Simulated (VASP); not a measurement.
Write the native input for VASP 6.6.1 that does the following.

```
Task                   : single point
Functional             : PBE
Potentials or basis    : VASP PAW PBE potentials, release 64 (Ru_pv, Sb)
Cutoff                 : 520 eV
k mesh                 : 3 × 3 × 6
Occupations            : methfessel-paxton, width 0.01 eV
Spin                   : no spin polarisation
Dipole correction      : no
Further INCAR settings : ALGO = Normal; EDIFF = 1e-06; NBANDS = 33
```

The structure of Sb2Ru lies in POSCAR:

```
Sb2Ru
1.0
    5.8326400000      0.0000000000      0.0000000000
    0.0000000000      6.5858710000      0.0000000000
    0.0000000000      0.0000000000      3.1711380000
Ru Sb
2 4
Direct
    0.0000000000      0.0000000000      0.0000000000
    0.5000000000      0.5000000000      0.5000000000
    0.1763000000      0.3624000000      0.0000000000
    0.8237000000      0.6376000000      0.0000000000
    0.6763000000      0.1376000000      0.5000000000
    0.3237000000      0.8624000000      0.5000000000
```

The cell was built by a generator and needn't be a form met in nature.

One way to write it, as run:

INCAR

```
SYSTEM = Sb2Ru
  PREC = Accurate
  ENCUT = 520
  EDIFF = 1E-6
  ISMEAR = 1
  SIGMA = 0.01
  LREAL = .FALSE.
  LASPH = .TRUE.
  NELM = 80
  ALGO = Normal
  ISIF = 2
  LWAVE = .FALSE.
  LCHARG = .FALSE.
  GGA = PE
  NBANDS = 33
```

KPOINTS

```
Automatic mesh
0
G
  3 3 6
  0 0 0
```

Potentials or basis: VASP PAW PBE potentials, release 64 (Ru_pv, Sb).

Launch:

```bash
$ cat potpaw_PBE.64/Ru_pv/POTCAR potpaw_PBE.64/Sb/POTCAR > POTCAR
$ mpirun -np 1 vasp_std > vasp.out
```

Results of the run:

The pressure is 10.4 GPa and the largest force is 0.806 eV/Å. The band gap on the k mesh is 0.23 eV, indirect (least direct gap 0.70 eV).

Caveat: spin-orbit coupling is left out, which moves the levels of the heavy elements; an odd mesh through Γ misses points on the zone boundary, where band edges often lie.

Run time: 44 s on 1 thread of Intel(R) Xeon(R) Platinum 8488C (Sapphire Rapids), with other jobs on the host, peak memory 0.25 GiB.
